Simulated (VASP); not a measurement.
Input for VASP

File KPOINTS:
```
Automatic mesh
0
Gamma
9 9 9
0 0 0
```

File POSCAR:
```
FeAl
1
    2.9100000000     0.0000000000     0.0000000000
    0.0000000000     2.9100000000     0.0000000000
    0.0000000000     0.0000000000     2.9100000000
Al Fe
1 1
Direct
  0.5000000000   0.5000000000   0.5000000000
  0.0000000000   0.0000000000   0.0000000000
```

### INCAR
```
SYSTEM = FeAl
PREC = Accurate
ENCUT = 400
EDIFF = 1E-6
NELM = 100
ALGO = Normal
LREAL = .FALSE.
LASPH = .TRUE.
ISMEAR = 1
SIGMA = 0.1
LMAXMIX = 4
LWAVE = .FALSE.
LCHARG = .FALSE.
ISIF = 2
METAGGA = R2SCAN
LEPSILON = .TRUE.
```

POTCAR, in this order: Al Fe (PBE.64 set). Program: vasp_std.

Does this input run properly? What does VASP do?

There is a fault: LEPSILON was set with a meta-GGA. VASP stops with an error: You have switched on METAGGA and linear-response routines. This combination is currently not supported. If you have selected LEPSILON=.TRUE., you can try using LCALCEPS=.TRUE. instead. In all other cases, VASP will stop. SOOO sorry... ----> I REFUSE TO CONTINUE WITH THIS SICK JOB ... BYE!!! <----

File standard output:
```
 POSCAR found type information on POSCAR AlFe
 POSCAR found :  2 types and       2 ions
 Reading from existing POTCAR
 Reading from existing POTCAR

 -----------------------------------------------------------------------------
|                                                                             |
|               ----> ADVICE to this user running VASP <----                  |
|                                                                             |
|     You enforced a specific xc type in the INCAR file but a different       |
|     type was found in the POTCAR file.                                      |
|     I HOPE YOU KNOW WHAT YOU ARE DOING!                                     |
|                                                                             |
 -----------------------------------------------------------------------------

 LDA part: xc-table for (None), standard interpolation
 POSCAR, INCAR and KPOINTS ok, starting setup
 WAVECAR not read
 entering main loop
       N       E                     dE             d eps       ncg     rms          rms(c)
DAV:   1     0.171219748398E+02    0.17122E+02   -0.43369E+03   638   0.101E+03
DAV:   2    -0.237166968268E+02   -0.40839E+02   -0.39319E+02   631   0.174E+02
DAV:   3    -0.247347765030E+02   -0.10181E+01   -0.10073E+01   781   0.369E+01
DAV:   4    -0.247539053893E+02   -0.19129E-01   -0.19117E-01   810   0.457E+00
DAV:   5    -0.247543096361E+02   -0.40425E-03   -0.40425E-03   787   0.556E-01    0.153E+01
DAV:   6    -0.259370054244E+02   -0.11827E+01   -0.89796E+01   709   0.156E+02    0.201E+01
DAV:   7    -0.212083349976E+02    0.47287E+01   -0.39316E+01   714   0.858E+01    0.274E+00
DAV:   8    -0.212290952107E+02   -0.20760E-01   -0.19026E-01   657   0.438E+00    0.204E+00
DAV:   9    -0.212220669879E+02    0.70282E-02   -0.95584E-02   769   0.551E+00    0.410E-01
DAV:  10    -0.212210911570E+02    0.97583E-03   -0.54203E-03   827   0.113E+00    0.151E-01
DAV:  11    -0.212211307395E+02   -0.39583E-04   -0.17365E-03   777   0.638E-01    0.656E-02
DAV:  12    -0.212210807248E+02    0.50015E-04   -0.36306E-04   718   0.309E-01    0.104E-02
DAV:  13    -0.212210810268E+02   -0.30197E-06   -0.15444E-06   527   0.139E-02
   1 F= -.21221081E+02 E0= -.21221034E+02  d E =-.141305E-03

 -----------------------------------------------------------------------------
|                                                                             |
|     EEEEEEE  RRRRRR   RRRRRR   OOOOOOO  RRRRRR      ###     ###     ###     |
|     E        R     R  R     R  O     O  R     R     ###     ###     ###     |
|     E        R     R  R     R  O     O  R     R     ###     ###     ###     |
|     EEEEE    RRRRRR   RRRRRR   O     O  RRRRRR       #       #       #      |
|     E        R   R    R   R    O     O  R   R                               |
|     E        R    R   R    R   O     O  R    R      ###     ###     ###     |
|     EEEEEEE  R     R  R     R  OOOOOOO  R     R     ###     ###     ###     |
|                                                                             |
|     You have switched on METAGGA and linear-response routines. This         |
|     combination is currently not supported. If you have selected            |
|     LEPSILON=.TRUE., you can try using LCALCEPS=.TRUE. instead. In all      |
|     other cases, VASP will stop. SOOO sorry...                              |
|                                                                             |
|       ---->  I REFUSE TO CONTINUE WITH THIS SICK JOB ... BYE!!! <----       |
|                                                                             |
 -----------------------------------------------------------------------------
```

To mend it, take LEPSILON out: this cell is a metal, which has no finite static electronic dielectric constant to compute. For an insulator, one would use a GGA with LEPSILON, or finite fields (LCALCEPS) with the meta-GGA. The plain static run on this cell (PBE GGA, plane waves, VASP's PBE PAW potentials (set 64)) converges, and its OSZICAR ends with
```
   1 F= -.12602801E+02 E0= -.12602908E+02  d E =0.321448E-03
```

The compound is FeAl in the CsCl type structure. The cell was not relaxed at this level. The run is not spin-polarised, so no magnetic state was tried. The electron count is odd and the run is not spin-polarised, which forces a metal.
